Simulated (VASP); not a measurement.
Calculation: r2SCAN meta-GGA, VASP's PBE PAW potentials (set 64) (plane waves; VASP).

VASP ran on this input.

### INCAR
```
SYSTEM  =  MoSe2
PREC  =  Accurate; ENCUT  =  400; LREAL  =  .FALSE.
LASPH  =  .TRUE.
EDIFF  =  1E-7; NELM  =  100; ALGO  =  Normal
LMAXMIX  =  4; LMIXTAU  =  .TRUE.
ISMEAR  =  -5
METAGGA  =  R2SCAN
ISIF  =  2
LWAVE  =  .FALSE.; LCHARG  =  .FALSE.; LORBIT  =  11
NEDOS  =  601
LEFG  =  .TRUE.
```

### POSCAR
```
MoSe2
13.4686660
  0.2458922478   0.0000000000   0.0000000000
 -0.1229461239   0.2129489221   0.0000000000
  0.0000000000   0.0000000000   0.5000000163
Mo Se
1 2
Cartesian
  0.0000000000   0.0000000000   0.0000000000
 -0.0000001229   0.1419660190   0.1251710605
  0.1229462468   0.0709829030   0.3748289558
```

KPOINTS:
```
Automatic mesh
0
Gamma
12 12 5
0 0 0
```

### KPOINTS_OPT
```
k-points along high-symmetry lines
6
Line-mode
Reciprocal
  0.000000   0.000000   0.000000 ! GAMMA
  0.500000   0.000000   0.000000 ! M

  0.500000   0.000000   0.000000 ! M
  0.333333   0.333333   0.000000 ! K

  0.333333   0.333333   0.000000 ! K
  0.000000   0.000000   0.000000 ! GAMMA

  0.000000   0.000000   0.000000 ! GAMMA
  0.000000   0.000000   0.500000 ! A

  0.000000   0.000000   0.500000 ! A
  0.500000   0.000000   0.500000 ! L

  0.500000   0.000000   0.500000 ! L
  0.333333   0.333333   0.500000 ! H

  0.333333   0.333333   0.500000 ! H
  0.000000   0.000000   0.500000 ! A

  0.500000   0.000000   0.500000 ! L
  0.500000   0.000000   0.000000 ! M

  0.333333   0.333333   0.500000 ! H
  0.333333   0.333333   0.000000 ! K
```

POTCAR, in this order: Mo_sv Se (PBE.64 set). Program: vasp_std.

Output

### OSZICAR
```
       N       E                     dE             d eps       ncg     rms          rms(c)
DAV:   1     0.101092698750E+03    0.10109E+03   -0.12085E+04  3082   0.119E+03
DAV:   2    -0.599039059066E+02   -0.16100E+03   -0.15913E+03  3733   0.303E+02
DAV:   3    -0.649752276023E+02   -0.50713E+01   -0.50369E+01  3202   0.502E+01
DAV:   4    -0.650293680244E+02   -0.54140E-01   -0.53541E-01  3541   0.494E+00
DAV:   5    -0.650297527262E+02   -0.38470E-03   -0.38261E-03  3297   0.408E-01    0.198E+01
DAV:   6    -0.593987007968E+02    0.56311E+01   -0.14933E+01  2988   0.288E+01    0.570E+00
DAV:   7    -0.564100431215E+02    0.29887E+01   -0.67876E+00  2910   0.145E+01    0.383E+00
DAV:   8    -0.559324311094E+02    0.47761E+00   -0.11455E+00  2933   0.696E+00    0.155E+00
DAV:   9    -0.561360657531E+02   -0.20363E+00   -0.56331E-01  2776   0.447E+00    0.729E-01
DAV:  10    -0.561577460416E+02   -0.21680E-01   -0.13434E-01  2825   0.226E+00    0.188E-01
DAV:  11    -0.561691324263E+02   -0.11386E-01   -0.11900E-02  2832   0.758E-01    0.109E-01
DAV:  12    -0.561682043445E+02    0.92808E-03   -0.86516E-04  2853   0.282E-01    0.694E-02
DAV:  13    -0.561691107604E+02   -0.90642E-03   -0.65134E-04  2810   0.173E-01    0.268E-02
DAV:  14    -0.561695477691E+02   -0.43701E-03   -0.66401E-04  2766   0.172E-01    0.159E-02
DAV:  15    -0.561694876128E+02    0.60156E-04   -0.92785E-05  2955   0.838E-02    0.127E-02
DAV:  16    -0.561695727737E+02   -0.85161E-04   -0.58725E-05  2771   0.519E-02    0.634E-03
DAV:  17    -0.561695796761E+02   -0.69024E-05   -0.18242E-05  2864   0.268E-02    0.174E-03
DAV:  18    -0.561695802189E+02   -0.54272E-06   -0.82200E-07  2843   0.732E-03    0.161E-03
DAV:  19    -0.561695802673E+02   -0.48403E-07   -0.17529E-07  1759   0.303E-03
   1 F= -.56169580E+02 E0= -.56169580E+02  d E =0.000000E+00
       N       E                     dE             ncg
```

OUTCAR:
```
------------------------ aborting loop because EDIFF is reached ----------------------------------------
  FORCE on cell =-STRESS in cart. coord.  units (eV):
  Direction    XX          YY          ZZ          XY          YZ          ZX
  --------------------------------------------------------------------------------------
  Total        0.0348732      0.0348732     -0.0121240     -0.0000000     -0.0000000      0.0000000
  in kB        0.8734500      0.8734500     -0.3036630     -0.0000000     -0.0000000      0.0000000
  external PRESSURE =       0.4810790 kB  Pullay stress =       0.0000000 kB
  volume of cell :       63.97
      direct lattice vectors                 reciprocal lattice vectors
     3.311840557  0.000000000  0.000000000     0.301946903  0.174329135  0.000000000
    -1.655920279  2.868137907  0.000000000     0.000000000  0.348658270  0.000000000
     0.000000000  0.000000000  6.734333220     0.000000000  0.000000000  0.148492801
 POSITION                                       TOTAL-FORCE (eV/Angst)
 -----------------------------------------------------------------------------------
      0.00000      0.00000      0.00000         0.000000      0.000000     -0.000000
     -0.00000      1.91209      1.68589         0.000000     -0.000000     -0.001065
      1.65592      0.95605      5.04845        -0.000000      0.000000      0.001065
 -----------------------------------------------------------------------------------
    total drift:                               -0.000000     -0.000000      0.000000
  FREE ENERGIE OF THE ION-ELECTRON SYSTEM (eV)
  ---------------------------------------------------
  free  energy   TOTEN  =       -56.1695802673 eV

  energy  without entropy=      -56.1695802673  energy(sigma->0) =      -56.16958027

 total charge

# of ion       s       p       d       tot
------------------------------------------
    1        2.264   6.180   3.870  12.314
    2        1.481   2.350   0.064   3.895
    3        1.481   2.350   0.064   3.895
--------------------------------------------------
tot          5.226  10.879   3.999  20.104

 Electric field gradients after diagonalization (V/A^2)
 (convention: |V_zz| > |V_xx| > |V_yy|)
----------------------------------------------------------------------
 ion       V_xx      V_yy      V_zz     asymmetry (V_yy - V_xx)/ V_zz
----------------------------------------------------------------------
   1      42.874    42.871   -85.745       0.000
   2      58.271    58.271  -116.542       0.000
   3      58.271    58.271  -116.542       0.000
```
(Selected blocks of OUTCAR.)

OUTCAR:
```
 val. band max:        6.3261650284   @ k =   0.3333   0.3333   0.4000

 cond. band min:       6.1271908799   @ k =   0.2500   0.2500   0.4000


 Fermi energy:         6.2133383000

 k-point     1 :       0.0000    0.0000    0.0000
  band No.  band energies     occupation
      1     -57.5137      2.00000
      2     -30.8652      2.00000
      3     -30.8048      2.00000
      4     -30.8048      2.00000
      5      -9.5700      2.00000
      6      -8.3991      2.00000
      7      -0.7046      2.00000
      8       2.6574      2.00000
      9       2.6574      2.00000
     10       4.1195      2.00000
     11       4.6411      2.00000
     12       5.2400      2.00000
     13       5.2400      2.00000
     14       6.4130      0.00000
     15       6.4130      0.00000
     16       9.4234      0.00000
     17       9.4235      0.00000

 k-point     2 :       0.0833   -0.0000    0.0000
  band No.  band energies     occupation
      1     -57.5120      2.00000
      2     -30.8615      2.00000
      3     -30.8227      2.00000
      4     -30.8090      2.00000
      5      -9.4670      2.00000
      6      -8.3557      2.00000
      7      -0.5676      2.00000
      8       2.3113      2.00000
      9       2.7086      2.00000
     10       4.2514      2.00000
     11       4.5677      2.00000
     12       4.9187      2.00000
     13       4.9594      2.00000
     14       6.3087      0.00000
     15       6.6347      0.00000
     16       9.0422      0.00000
     17       9.3599      0.00000

 k-point     3 :       0.1667   -0.0000    0.0000
  band No.  band energies     occupation
      1     -57.5076      2.00000
      2     -30.8712      2.00000
      3     -30.8509      2.00000
      4     -30.8202      2.00000
      5      -9.1713      2.00000
      6      -8.2323      2.00000
      7      -0.1790      2.00000
      8       1.7147      2.00000
      9       2.8028      2.00000
     10       3.3356      2.00000
     11       4.4610      2.00000
...
```

For a metal the tetrahedron method with Blöchl corrections gives inexact stress and forces.

The structure was generated: MoSe2 was put into the CdI2 type (P-3m1), which need not be its known phase. It was relaxed first, which changed the volume by -13 %.
